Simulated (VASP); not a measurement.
Method: PBE GGA, VASP's PBE PAW potentials (set 64) (plane waves; VASP).

VASP ran on this input.

File KPOINTS:
```
Automatic mesh
0
Gamma
8 8 8
0 0 0
```

### POSCAR
```
PbTe
1
    0.0000000000     2.9203718979     2.9203718979
    2.9203718979     0.0000000000     2.9203718979
    2.9203718979     2.9203718979    -0.0000000000
Te Pb
1 1
Direct
  0.5000000000   0.5000000000   0.5000000000
  1.0000000000   0.0000000000   0.0000000000
```

**INCAR**
```
! general
SYSTEM   =  PbTe
PREC     =  Accurate
ENCUT    =  500   ! plane-wave cut-off (eV)
LREAL    =  .FALSE.
LASPH    =  .TRUE.

! electronic loop
EDIFF    =  1E-6   ! SCF stop (eV)
NELM     =  100   ! most electronic steps
ALGO     =  Normal   ! blocked Davidson
LMAXMIX  =  4

! smearing
ISMEAR   =  0   ! Gaussian
SIGMA    =  0.05

! functional
GGA      =  PE   ! PBE

! ions
IBRION   =  2   ! conjugate gradients
NSW      =  40   ! most ionic steps
ISIF     =  3   ! ions, shape and volume
EDIFFG   =  -0.02   ! ionic stop
PSTRESS  =  300

! output
LWAVE    =  .FALSE.
LCHARG   =  .FALSE.
```

POTCAR, in this order: Te Pb_d (PBE.64 set). Program: vasp_std.

The resulting files:

**OSZICAR**
```
       N       E                     dE             d eps       ncg     rms          rms(c)
DAV:   1     0.149973655004E+03    0.14997E+03   -0.94595E+03   812   0.145E+03
DAV:   2     0.354413493026E+01   -0.14643E+03   -0.14372E+03   848   0.346E+02
DAV:   3    -0.591984587529E+01   -0.94640E+01   -0.93420E+01  1088   0.943E+01
DAV:   4    -0.614378971624E+01   -0.22394E+00   -0.22387E+00   962   0.163E+01
DAV:   5    -0.615283392943E+01   -0.90442E-02   -0.90441E-02  1158   0.305E+00    0.788E+00
DAV:   6    -0.609876385004E+01    0.54070E-01   -0.89664E-02  1162   0.344E+00    0.487E+00
DAV:   7    -0.609226709121E+01    0.64968E-02   -0.66469E-02  1050   0.212E+00    0.564E-01
DAV:   8    -0.609105187230E+01    0.12152E-02   -0.10238E-02  1030   0.124E+00    0.279E-01
DAV:   9    -0.609118295770E+01   -0.13109E-03   -0.63782E-04  1004   0.238E-01    0.529E-02
DAV:  10    -0.609118171310E+01    0.12446E-05   -0.13035E-05  1046   0.395E-02    0.171E-02
DAV:  11    -0.609118404665E+01   -0.23335E-05   -0.67612E-06   890   0.251E-02    0.112E-02
DAV:  12    -0.609118343828E+01    0.60837E-06   -0.45024E-07   640   0.637E-03
   1 F= 0.32360995E+01 E0= 0.32361016E+01  d E =0.323610E+01
```

**OUTCAR**
```
------------------------ aborting loop because EDIFF is reached ----------------------------------------
  FORCE on cell =-STRESS in cart. coord.  units (eV):
  Direction    XX          YY          ZZ          XY          YZ          ZX
  --------------------------------------------------------------------------------------
  Total        9.3008827      9.3008827      9.3008827     -0.0000000      0.0000000      0.0000000
  in kB      299.1508728    299.1508728    299.1508728     -0.0000000      0.0000000      0.0000000
  external PRESSURE =      -0.8491272 kB  Pullay stress =     300.0000000 kB
  volume of cell :       49.81
      direct lattice vectors                 reciprocal lattice vectors
     0.000000000  2.920371898  2.920371898    -0.171211071  0.171211071  0.171211071
     2.920371898  0.000000000  2.920371898     0.171211071 -0.171211071  0.171211071
     2.920371898  2.920371898  0.000000000     0.171211071  0.171211071 -0.171211071
  FREE ENERGIE OF THE ION-ELECTRON SYSTEM (eV)
  ---------------------------------------------------
  free  energy   TOTEN  =        -6.0911834383 eV

  energy  without entropy=       -6.0911791329  energy(sigma->0) =       -6.09118129
  enthalpy is  TOTEN    =         3.2360994771 eV   P V=        9.3272829153

 reached required accuracy - stopping structural energy minimisation
```
(Selected blocks of OUTCAR.)

### OUTCAR
```
 val. band max:       10.2288090983   @ k =   0.5000   0.0000   0.0000

 cond. band min:      10.4439600164   @ k =   0.5000   0.0000   0.0000


 Fermi energy:        10.3363823367

 k-point     1 :       0.0000    0.0000    0.0000
  band No.  band energies     occupation
      1      -7.3860      2.00000
      2      -7.3860      2.00000
      3      -7.3435      2.00000
      4      -7.3435      2.00000
      5      -7.3435      2.00000
      6      -4.8715      2.00000
      7       5.6295      2.00000
      8       7.5413      2.00000
      9       7.5413      2.00000
     10       7.5413      2.00000
     11      14.4928      0.00000
     12      14.4928      0.00000
     13      14.4928      0.00000
     14      15.1995      0.00000

 k-point     2 :       0.1250    0.0000    0.0000
  band No.  band energies     occupation
      1      -7.3942      2.00000
      2      -7.3942      2.00000
      3      -7.3438      2.00000
      4      -7.3367      2.00000
      5      -7.3367      2.00000
      6      -4.6743      2.00000
      7       4.3126      2.00000
      8       7.6068      2.00000
      9       7.6068      2.00000
     10       8.5229      2.00000
     11      13.3835      0.00000
     12      13.5820      0.00000
     13      13.5820      0.00000
     14      14.9444      0.00000

 k-point     3 :       0.2500    0.0000    0.0000
  band No.  band energies     occupation
      1      -7.4166      2.00000
      2      -7.4166      2.00000
      3      -7.3455      2.00000
      4      -7.3172      2.00000
      5      -7.3172      2.00000
      6      -4.0926      2.00000
      7       2.3314      2.00000
      8       7.8093      2.00000
      9       7.8093      2.00000
     10       9.4708      2.00000
     11      12.0189      0.00000
     12      12.1677      0.00000
     13      12.1677      0.00000
     14      15.4707      0.00000

 k-point     4 :       0.3750    0.0000    0.0000
  band No.  band energies     occupation
...
```

Unless said otherwise, spin-orbit coupling is left out, though it shifts the bands of the heavy elements here.

The compound is PbTe in the rock salt structure. It was relaxed first under an external pressure of 30 GPa. The rock salt structure is held by symmetry here: real PbTe changes to other structures at much lower pressure, so this is a hypothetical phase.
